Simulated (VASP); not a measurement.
# GaF3 (Fm-3m) in VASP: a series of runs

GaF3 is run at these levels: PBE; tasks: single point, relaxation of cell and atoms.

All numbers are computed with VASP 6.6.1; they aren't measurements. Logs are shortened: lines on timing, memory, paths and dates and some standing lists are left out, and cuts for length are marked.

## (1) The cell of the first run

Symmetry: Fm-3m, No. 225, cubic system. The conventional cell has a = 5.273 Å, b = 5.273 Å, c = 5.273 Å, α = 90.00°, β = 90.00°, γ = 90.00°. Within 3.0 Å of Ga (site symmetry m-3m) lie 14 F at 2.28 to 2.64 Å. Within 3.0 Å of F (site symmetry -43m) lie 4 Ga at 2.28 Å and 10 F at 2.28 to 2.64 Å. Within 3.0 Å of F (site symmetry m-3m) lie 8 F at 2.28 Å and 6 Ga at 2.64 Å.

The cell was generated, and may not be a known phase.

## (2) Single point, PBE

INCAR

```
SYSTEM = GaF3
PREC = Accurate
ENCUT = 520
EDIFF = 1E-6
ISMEAR = 0
SIGMA = 0.1
LREAL = .FALSE.
LASPH = .TRUE.
NELM = 100
ALGO = Normal
ISIF = 2
LWAVE = .FALSE.
LCHARG = .TRUE.
GGA = PE
LELF = .TRUE.
LVHAR = .TRUE.
NBANDS = 25
```

KPOINTS

```
Automatic mesh
0
G
  16 16 16
  0 0 0
```

POSCAR

```
GaF3
1.0
    0.0000000000      2.6364338201      2.6364338201
    2.6364338201      0.0000000000      2.6364338201
    2.6364338201      2.6364338201      0.0000000000
Ga F
1 3
Direct
    0.5000000000      0.5000000000      0.5000000000
    0.2500000000      0.2500000000      0.2500000000
    0.7500000000      0.7500000000      0.7500000000
    0.0000000000      0.0000000000      0.0000000000
```

Potentials or basis: VASP PAW PBE potentials, release 64 (Ga_d, F).

Started as:

```sh
$ cat potpaw_PBE.64/Ga_d/POTCAR potpaw_PBE.64/F/POTCAR > POTCAR
$ mpirun -np 1 vasp_std > vasp.out
```

OUTCAR:

```text
SYSTEM = GaF3
   PREC = Accurate
   ENCUT = 520
   EDIFF = 1E-6
   ISMEAR = 0
   LREAL = .FALSE.
   LASPH = .TRUE.
   NELM = 100
   ISIF = 2
   GGA = PE

 ion  position               nearest neighbor table
   1  0.500  0.500  0.500-   2 2.28   2 2.28   2 2.28   3 2.28   3 2.28   3 2.28   3 2.28   2 2.28

   2  0.250  0.250  0.250-   1 2.28   1 2.28   1 2.28   1 2.28
   3  0.750  0.750  0.750-   1 2.28   1 2.28   1 2.28   1 2.28
   4  0.000  0.000  0.000-

  LATTYP: Found a face centered cubic cell.
 ALAT       =     5.2728676402

  Lattice vectors:

 A1 = (   0.0000000000,   2.6364338201,   2.6364338201)
 A2 = (   2.6364338201,   0.0000000000,   2.6364338201)
 A3 = (   2.6364338201,   2.6364338201,   0.0000000000)

Analysis of symmetry for initial positions (statically):
=====================================================================
 Subroutine PRICEL returns:
 Original cell was already a primitive cell.

 Routine SETGRP: Setting up the symmetry group for a
 face centered cubic supercell.

 Subroutine GETGRP returns: Found 48 space group operations
 (whereof 48 operations were pure point group operations)
 out of a pool of 48 trial point group operations.

The static configuration has the point symmetry O_h .

Analysis of symmetry for dynamics (positions and initial velocities):
=====================================================================
 Subroutine PRICEL returns:
 Original cell was already a primitive cell.

 Routine SETGRP: Setting up the symmetry group for a
 face centered cubic supercell.

 Subroutine GETGRP returns: Found 48 space group operations
 (whereof 48 operations were pure point group operations)
 out of a pool of 48 trial point group operations.

The dynamic configuration has the point symmetry O_h .

 Subroutine INISYM returns: Found 48 space group operations
 (whereof 48 operations are pure point group operations),
 and found     1 'primitive' translations

----------------------------------------------------------------------------------------

                                     Primitive cell

  volume of cell :      36.6506

  direct lattice vectors                    reciprocal lattice vectors
     0.000000000  2.636433820  2.636433820    -0.189650124  0.189650124  0.189650124
     2.636433820  0.000000000  2.636433820     0.189650124 -0.189650124  0.189650124
     2.636433820  2.636433820  0.000000000     0.189650124  0.189650124 -0.189650124

  length of vectors
     3.728480465  3.728480465  3.728480465     0.328483650  0.328483650  0.328483650

  position of ions in fractional coordinates (direct lattice)
     0.500000000  0.500000000  0.500000000
     0.250000000  0.250000000  0.250000000
     0.750000000  0.750000000  0.750000000
     0.000000000  0.000000000  0.000000000

  ion indices of the primitive-cell ions
   primitive index   ion index
                 1           1
                 2           2
                 3           3
                 4           4

----------------------------------------------------------------------------------------

 KPOINTS: Automatic mesh

Automatic generation of k-mesh.
 Grid dimensions read from file:
 generate k-points for:   16   16   16

 Generating k-lattice:

  Cartesian coordinates                     Fractional coordinates (reciprocal lattice)
    -0.011853133  0.011853133  0.011853133     0.062500000  0.000000000  0.000000000
     0.011853133 -0.011853133  0.011853133     0.000000000  0.062500000  0.000000000
     0.011853133  0.011853133 -0.011853133     0.000000000  0.000000000  0.062500000

  Length of vectors
     0.020530228  0.020530228  0.020530228

  Shift w.r.t. Gamma in fractional coordinates (k-lattice)
     0.000000000  0.000000000  0.000000000

 Subroutine IBZKPT returns following result:
 ===========================================

 Found    145 irreducible k-points:

 Following reciprocal coordinates:
            Coordinates               Weight
  0.000000  0.000000  0.000000      1.000000
  0.062500  0.000000  0.000000      8.000000
  0.125000  0.000000  0.000000      8.000000
  0.187500  0.000000  0.000000      8.000000
  0.250000  0.000000  0.000000      8.000000
  0.312500  0.000000  0.000000      8.000000
[... 16 lines left out ...]
 -0.125000  0.062500  0.000000     24.000000
 -0.062500  0.062500  0.000000     12.000000
 [... further k-points ...]
   k-points           NKPTS =    145   k-points in BZ     NKDIM =    145   number of bands    NBANDS=     25
   number of dos      NEDOS =    301   number of ions     NIONS =      4
   total plane-waves  NPLWV =  21952
   dimension x,y,z NGX =    28 NGY =   28 NGZ =   28
   dimension x,y,z NGXF=    56 NGYF=   56 NGZF=   56
   ions per type =               1   3
   NGX,Y,Z   is equivalent  to a cutoff of  12.48, 12.48, 12.48 a.u.
   NGXF,Y,Z  is equivalent  to a cutoff of  24.97, 24.97, 24.97 a.u.
 SYSTEM =  GaF3
   PREC   = accura    normal or accurate (medium, high low for compatibility)
   ISTART =      0    job   : 0-new  1-cont  2-samecut
   ICHARG =      2    charge: 1-file 2-atom 10-const
   ISPIN  =      1    spin polarized calculation?
   LNONCOLLINEAR =      F non collinear calculations
   LSORBIT =      F    spin-orbit coupling
   LASPH  =      T    aspherical Exc in radial PAW
   ENCUT  =  520.0 eV  38.22 Ry    6.18 a.u.   6.93  6.93  6.93*2*pi/ulx,y,z
   NELM   =    100;   NELMIN=  2; NELMDL= -5     # of ELM steps
   EDIFF  = 0.1E-05   stopping-criterion for ELM
   LREAL  =      F    real-space projection
   EDIFFG = 0.1E-04   stopping-criterion for IOM
   NSW    =      0    number of steps for IOM
   IBRION =     -1    ionic relax: 0-MD 1-quasi-New 2-CG
   NFREE  =      0    steps in history (QN), initial steepest desc. (CG)
   ISIF   =      2    stress and relaxation
   ISYM   =      2    0-nonsym 1-usesym 2-fastsym
   POTIM  = 0.5000    time-step for ionic-motion
   TEBEG  =    0.0;   TEEND  =   0.0 temperature during run
   PSTRESS=    0.0 pullay stress
   NELECT =      34.0000    total number of electrons
   NUPDOWN=      -1.0000    fix difference up-down
   EMIN   =  10.00;   EMAX   =-10.00  energy-range for DOS
   EFERMI =   0.00;   METHOD = LEGACY
   ISMEAR =     0;   SIGMA  =   0.10  broadening in eV -4-tet -1-fermi 0-gaus
   EFERMI_NEDOS =   21; number of points for ismear=-14 and -15
   IALGO  =     38    algorithm
   IMIX   =      4    mixing-type and parameters
     AMIX     =   0.40;   BMIX     =  1.00
     AMIX_MAG =   1.60;   BMIX_MAG =  1.00
  volume/ion in A,a.u.               =       9.16        61.83
  Fermi-wavevector in a.u.,A,eV,Ry     =   1.596642  3.017216 34.684873  2.549266
  Thomas-Fermi vector in A             =   2.694373
   LORBIT       =      0    0 simple, 1 ext, 2 COOP (PROOUT), +10 PAW based schemes
   GGA     = PE    functional components
   LHFCALC =     F    Hartree Fock is set to
   AEXX    =    0.0000 exact exchange contribution
   IVDW    =     0    specifies the selected vdW correction
   LEPSILON=     F    determine dielectric tensor
   LRPA    =     F    only Hartree local field effects (RPA)
 non-spin polarized calculation
 Gauss-broadening in eV      SIGMA  =   0.10
  energy-cutoff  :      520.00
  volume of cell :       36.65
 maximum number of plane-waves:      1002
   NGX = 13   NGY = 13   NGZ = 13

 number of electron      34.0000040 magnetization

 Free energy of the ion-electron system (eV)
  ---------------------------------------------------
  ext. energy  EPLUGINS =         0.00000000
  ---------------------------------------------------
  free energy    TOTEN  =       -14.26163499 eV

  energy without entropy =      -14.26040123  energy(sigma->0) =      -14.26101811

 E-fermi :   3.2482     XC(G=0): -12.0279

 val. band max:        3.1627561869   @ k =   0.5000   0.5000   0.0000
 cond. band min:       3.3707175137   @ k =  -0.0625   0.0625   0.0000
 fundamental gap:      0.2079613268
 Fermi energy:         3.2481840589

 k-point     1 :       0.0000    0.0000    0.0000
  band No.  band energies     occupation
      1     -20.1723      2.00000
      2     -18.3665      2.00000
      3     -16.0130      2.00000
      4     -11.2952      2.00000
      5     -11.2952      2.00000
      6     -11.2952      2.00000
[... 17 lines left out ...]
     24      23.3284      0.00000
     25      23.3284      0.00000

 k-point     2 :       0.0625    0.0000    0.0000
  band No.  band energies     occupation
      1     -20.1493      2.00000
      2     -18.3793      2.00000
      3     -16.0280      2.00000
      4     -11.2936      2.00000
      5     -11.2936      2.00000
      6     -11.2875      2.00000
[... 17 lines left out ...]
     24      23.2740      0.00000
     25      23.3399      0.00000

 k-point     3 :       0.1250    0.0000    0.0000
  band No.  band energies     occupation
      1     -20.0827      2.00000
      2     -18.4176      2.00000
      3     -16.0719      2.00000
      4     -11.2894      2.00000
      5     -11.2894      2.00000
      6     -11.2658      2.00000
[... 17 lines left out ...]
     24      23.1038      0.00000
     25      23.3771      0.00000

 k-point     4 :       0.1875    0.0000    0.0000
  band No.  band energies     occupation
      1     -19.9759      2.00000
      2     -18.4793      2.00000
      3     -16.1400      2.00000
      4     -11.2837      2.00000
      5     -11.2837      2.00000
      6     -11.2339      2.00000
[... 17 lines left out ...]
     24      22.8757      0.00000
     25      23.4502      0.00000

 k-point     5 :       0.2500    0.0000    0.0000
  band No.  band energies     occupation
      1     -19.8346      2.00000
      2     -18.5625      2.00000
      3     -16.2235      2.00000
      4     -11.2782      2.00000
      5     -11.2782      2.00000
      6     -11.2050      2.00000
[... 17 lines left out ...]
     24      22.6697      0.00000
     25      23.5781      0.00000

 k-point     6 :       0.3125    0.0000    0.0000
  band No.  band energies     occupation
      1     -19.6684      2.00000
      2     -18.6672      2.00000
      3     -16.3107      2.00000
      4     -11.2744      2.00000
      5     -11.2744      2.00000
      6     -11.2033      2.00000
[... 17 lines left out ...]
     24      22.5647      0.00000
     25      23.7930      0.00000
[... 393 lines left out ...]
 k-point    21 :      -0.2500    0.0625    0.0000
  band No.  band energies     occupation
      1     -19.7655      2.00000
      2     -18.6015      2.00000
      3     -16.2655      2.00000
      4     -11.2754      2.00000
      5     -11.2718      2.00000
      6     -11.2090      2.00000
[... 17 lines left out ...]
     24      22.6006      0.00000
     25      23.4197      0.00000

 k-point    22 :      -0.1875    0.0625    0.0000
  band No.  band energies     occupation
      1     -19.9143      2.00000
      2     -18.5132      2.00000
      3     -16.1794      2.00000
      4     -11.2810      2.00000
      5     -11.2774      2.00000
      6     -11.2194      2.00000
[... 17 lines left out ...]
     24      22.7439      0.00000
     25      23.3311      0.00000

 k-point    23 :      -0.1250    0.0625    0.0000
  band No.  band energies     occupation
      1     -20.0321      2.00000
      2     -18.4459      2.00000
      3     -16.1053      2.00000
      4     -11.2870      2.00000
      5     -11.2839      2.00000
      6     -11.2519      2.00000
[... 17 lines left out ...]
     24      22.9480      0.00000
     25      23.2985      0.00000

 k-point    24 :      -0.0625    0.0625    0.0000
  band No.  band energies     occupation
      1     -20.1120      2.00000
      2     -18.4006      2.00000
      3     -16.0529      2.00000
      4     -11.2916      2.00000
      5     -11.2898      2.00000
      6     -11.2760      2.00000
[... 17 lines left out ...]
     24      23.1408      0.00000
     25      23.3214      0.00000

 [... further k-points ...]

------------------------ aborting loop because EDIFF is reached ----------------------------------------

  FORCE on cell =-STRESS in cart. coord.  units (eV):
  Direction    XX          YY          ZZ          XY          YZ          ZX
  --------------------------------------------------------------------------------------
  -------------------------------------------------------------------------------------
  Total       -0.0330245     -0.0330245     -0.0330245     -0.0000000     -0.0000000     -0.0000000
  in kB       -1.4436623     -1.4436623     -1.4436623     -0.0000000     -0.0000000     -0.0000000
  external PRESSURE =      -1.4436623 kB  Pullay stress =       0.0000000 kB

 VOLUME and BASIS-vectors are now :
 -----------------------------------------------------------------------------
  energy-cutoff  :      520.00
  volume of cell :       36.65
      direct lattice vectors                 reciprocal lattice vectors
     0.000000000  2.636433820  2.636433820    -0.189650124  0.189650124  0.189650124
     2.636433820  0.000000000  2.636433820     0.189650124 -0.189650124  0.189650124
     2.636433820  2.636433820  0.000000000     0.189650124  0.189650124 -0.189650124

 POSITION                                       TOTAL-FORCE (eV/Angst)
 -----------------------------------------------------------------------------------
      2.63643      2.63643      2.63643         0.000000     -0.000000      0.000000
      1.31822      1.31822      1.31822         0.000000     -0.000000     -0.000000
      3.95465      3.95465      3.95465        -0.000000      0.000000      0.000000
      0.00000      0.00000      0.00000         0.000000     -0.000000      0.000000
 -----------------------------------------------------------------------------------
    total drift:                                0.000000      0.000000      0.000000

  FREE ENERGIE OF THE ION-ELECTRON SYSTEM (eV)
  ---------------------------------------------------
  free  energy   TOTEN  =       -14.2616349921 eV

  energy  without entropy=      -14.2604012307  energy(sigma->0) =      -14.26101811
```

Run time: 56 s. Hardware: 1 thread of Intel Xeon 6975P-C (Granite Rapids), shared host; peak memory 0.24 GiB.

What came out:

- Free energy: -14.2616 eV
- Pressure: -0.1 GPa
- Band gap on the k mesh: zero (bands 17 and 18 overlap by 0.88 eV)

## (3) Relaxation of cell and atoms, PBE

INCAR

```
ALGO     = Normal         # electronic algorithm
EDIFF    = 1E-7           # SCF threshold, eV
EDIFFG   = -0.01          # ionic threshold
ENCUT    = 600            # plane-wave cutoff, eV
GGA      = PE             # functional
IBRION   = 2              # ionic algorithm
ISIF     = 3              # what is computed and relaxed
ISMEAR   = 0              # smearing method
LASPH    = True           # aspherical terms in the spheres
LCHARG   = False          # write CHGCAR
LREAL    = False          # projectors in reciprocal space
LWAVE    = False          # write WAVECAR
NELM     = 100            # most SCF steps
NSW      = 100            # ionic steps
PREC     = Accurate       # precision mode
SIGMA    = 0.1            # smearing width, eV
```

KPOINTS

```
k-points
0
Gamma
  16 16 16
```

POSCAR is that of step 2.

Potentials or basis: VASP PAW PBE potentials, release 64 (Ga_d, F).

Started as:

```sh
$ cat potpaw_PBE.64/Ga_d/POTCAR potpaw_PBE.64/F/POTCAR > POTCAR
$ mpirun -np 1 vasp_std > vasp.out
```

It took 2.3 min on 1 thread of Intel Xeon 6975P-C (Granite Rapids), shared host; peak memory 0.27 GiB.

It converged, with:

- Free energy: -14.2660 eV
- Relaxed volume: 9.15 Å³/atom
- Relaxed cell: a = 3.726 Å, b = 3.726 Å, c = 3.726 Å, α = 60.00°, β = 60.00°, γ = 60.00°
- Space group after relaxing (to 0.1 Å): Fm-3m (No. 225)
- Energy gained by relaxing: 0.0 meV/atom
- Ionic steps: 2
- Pressure after relaxing: 0.0 GPa
- Band gap on the k mesh: zero (bands 17 and 18 overlap by 0.87 eV)

Final structure:
```cif
data_structure
_symmetry_space_group_name_H-M 'P 1'
_symmetry_Int_Tables_number 1
_cell_length_a 3.7263
_cell_length_b 3.7263
_cell_length_c 3.7263
_cell_angle_alpha 60.000
_cell_angle_beta 60.000
_cell_angle_gamma 60.000
_cell_volume 36.59
loop_
_atom_site_label
_atom_site_type_symbol
_atom_site_fract_x
_atom_site_fract_y
_atom_site_fract_z
_atom_site_occupancy
Ga1 Ga 0.50000 0.50000 0.50000 1
F1 F 0.25000 0.25000 0.25000 1
F2 F 0.75000 0.75000 0.75000 1
F3 F 0.00000 0.00000 0.00000 1
```

Levels at points of the mesh, in eV from the Fermi level:
```tsv
k point	band 14	band 15	band 16	band 17	band 18	band 19	band 20	band 21
(0.00, 0.00, 0.00)	-3.37	-1.19	-1.19	-1.19	-0.96	9.31	9.31	9.31
(0.50, 0.00, 0.00)	-3.86	-0.36	-0.35	-0.35	2.46	8.11	8.99	8.99
(0.50, 0.50, 0.00)	-2.35	-1.73	-0.09	-0.09	2.16	8.01	10.45	10.45
```

## (4) Single point, PBE, collinear spin

This run uses another cell than the first one, of 12.90 Å³/atom.

INCAR

```
SYSTEM = GaF3
PREC = Accurate
ENCUT = 520
EDIFF = 1E-6
ISMEAR = 0
SIGMA = 0.1
LREAL = .False.
LASPH = .True.
NELM = 150
ALGO = Normal
ISIF = 2
LWAVE = .False.
LCHARG = .False.
ISPIN = 2
MAGMOM = 0 1 1 1
LORBIT = 11
GGA = PE
NBANDS = 29
```

KPOINTS

```
regular mesh
0
Gamma
  6 6 6
  0 0 0
```

POSCAR

```
GaF3
1.0
    0.0000000000      2.9546276400      2.9546276400
    2.9546276400      0.0000000000      2.9546276400
    2.9546276400      2.9546276400      0.0000000000
Ga F
1 3
Direct
    0.5000000000      0.5000000000      0.5000000000
    0.2500000000      0.2500000000      0.2500000000
    0.7500000000      0.7500000000      0.7500000000
    0.0000000000      0.0000000000      0.0000000000
```

Started as:

```sh
$ cat potpaw_PBE.64/Ga_d/POTCAR potpaw_PBE.64/F/POTCAR > POTCAR
$ mpirun -np 1 vasp_std > vasp.out
```

Wall time 25 s (1 thread of Intel Xeon 6975P-C (Granite Rapids), shared host); peak memory 0.21 GiB.

The run converged. Its results:

- Free energy: -13.0080 eV
- Pressure: -19.3 GPa
- Band gap on the k mesh: zero (filled and empty bands overlap)
- Net moment: 0.00 μB per cell
- Valence electrons inside the program's atomic spheres: Ga 10.85; F 5.96

Levels at points of the mesh, in eV from the Fermi level:
Spin up:
```
           k point  band 14  band 15  band 16  band 17  band 18  band 19  band 20  band 21
(0.00, 0.00, 0.00)    -2.16    -2.09    -0.64    -0.64    -0.64     7.55     7.55     7.55
(0.50, 0.00, 0.00)    -2.57    -0.29    -0.23    -0.23     0.84     6.21     7.43     7.43
(0.50, 0.50, 0.00)    -1.58    -1.08    -0.08    -0.08     0.73     6.19     8.12     8.12
```
Spin down:
| k point | band 15 | band 16 | band 17 | band 18 | band 19 | band 20 |
| --- | --- | --- | --- | --- | --- | --- |
| (0.00, 0.00, 0.00) | -2.09 | -0.64 | -0.64 | -0.64 | 7.55 | 7.55 |
| (0.50, 0.00, 0.00) | -0.29 | -0.23 | -0.23 | 0.84 | 6.21 | 7.43 |
| (0.50, 0.50, 0.00) | -1.08 | -0.08 | -0.08 | 0.73 | 6.19 | 8.12 |

Caveat: the cell stands under tension.

## (5) The runs side by side

| task | spin | cell | k mesh | cutoff (eV) | gap on the mesh (eV) | pressure (GPa) |
| --- | --- | --- | --- | --- | --- | --- |
| single point | off | a = 3.728 Å, angles 60.0°, 4 atoms | 16 × 16 × 16 | 520 | none | -0.1 |
| relaxation of cell and atoms | off | relaxed from a = 3.728 Å, angles 60.0°, 4 atoms | 16 × 16 × 16 | 600 | none | 0.0 |
| single point | collinear | a = 4.178 Å, angles 60.0°, 4 atoms | 6 × 6 × 6 | 520 | none | -19.3 |

Alike in all rows: level PBE; potentials or basis VASP PAW PBE potentials, release 64 (Ga_d, F); smearing gaussian 0.1 eV.

Caveats: the cell stands under tension (at least some runs).

Total energies depend on the potentials used, so only differences within one code and one set of settings carry meaning.

The gap in the log of VASP goes by the Fermi energy; the results here count the filled bands.